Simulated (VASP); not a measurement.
# VASP 6.6.1 run: LiF

INCAR

```
GGA = PE
ISIF = 2
LCHARG = .FALSE.
SIGMA = 0.02
PREC = Accurate
ISMEAR = -1
NELM = 59
IBRION = -1
LWAVE = .FALSE.
NBANDS = 12
NSW = 0
LREAL = .FALSE.
LASPH = .TRUE.
ENCUT = 520
EDIFF = 1E-7
```

KPOINTS

```
KPOINTS created by Atomic Simulation Environment
0
Gamma
5 5 5
0 0 0
```

POSCAR

```
Li F
 1.0000000000000000
     0.1091400000000000    3.7616600000000000    3.7616600000000000
     3.7616600000000000    0.1091400000000000    3.7616600000000000
     3.7616600000000000    3.7616600000000000    0.1091400000000000
 Li  F
   1   1
Cartesian
  0.0000000000000000  0.0000000000000000  0.0000000000000000
  3.8162300000000005  3.8162300000000005  3.8162300000000005
```

The recommended PBE PAW datasets give the neutral cell 10 valence electrons.

Command

```
mpirun -np 1 vasp_std
```

OSZICAR

```
N       E                     dE             d eps       ncg     rms          rms(c)
DAV:   1     0.626449414097E+02    0.62645E+02   -0.33437E+03   456   0.674E+02
DAV:   2    -0.284998809362E+01   -0.65495E+02   -0.61686E+02   620   0.148E+02
DAV:   3    -0.828952177615E+01   -0.54395E+01   -0.54278E+01   556   0.495E+01
DAV:   4    -0.844005138375E+01   -0.15053E+00   -0.15049E+00   676   0.745E+00
DAV:   5    -0.844130332671E+01   -0.12519E-02   -0.12519E-02   552   0.765E-01    0.738E+00
DAV:   6    -0.615463482629E+01    0.22867E+01   -0.10107E+01   516   0.160E+01    0.322E+00
DAV:   7    -0.596348918550E+01    0.19115E+00   -0.18696E-01   632   0.347E+00    0.164E+00
DAV:   8    -0.587475832841E+01    0.88731E-01   -0.29057E-01   520   0.348E+00    0.427E-01
DAV:   9    -0.589165085069E+01   -0.16893E-01   -0.90103E-02   652   0.120E+00    0.479E-01
DAV:  10    -0.588758868666E+01    0.40622E-02   -0.50108E-02   512   0.836E-01    0.766E-02
DAV:  11    -0.588800132554E+01   -0.41264E-03   -0.61589E-03   556   0.321E-01    0.117E-01
DAV:  12    -0.588770558684E+01    0.29574E-03   -0.34050E-03   492   0.214E-01    0.268E-02
DAV:  13    -0.588768976522E+01    0.15822E-04   -0.10636E-04   536   0.476E-02    0.425E-03
DAV:  14    -0.588769028055E+01   -0.51532E-06   -0.79878E-06   540   0.136E-02    0.317E-03
DAV:  15    -0.588769017795E+01    0.10259E-06   -0.83573E-07   608   0.473E-03    0.358E-04
DAV:  16    -0.588769020342E+01   -0.25463E-07   -0.22616E-08   500   0.111E-03
   1 F= -.58876902E+01 E0= -.58876902E+01  d E =-.323683E-10
```

It converged. Results: gap between bands v and c on the k mesh 2.31 eV; least direct gap on the k mesh 2.31 eV; pressure -3.6 GPa. Band v is the last that the valence electrons fill when counted band by band, and c is the next.

Q: What is wrong with this input?

A: Cell typed in bohr. On sound settings PBE gives a gap of 9.73 eV on its mesh and a pressure of 8.8 GPa for the intended cell.

The VASP run behind this (2 atoms in its input) needed 11 s on one MPI rank of Intel Xeon 6975P-C. The host was shared with other jobs, which can slow a run.
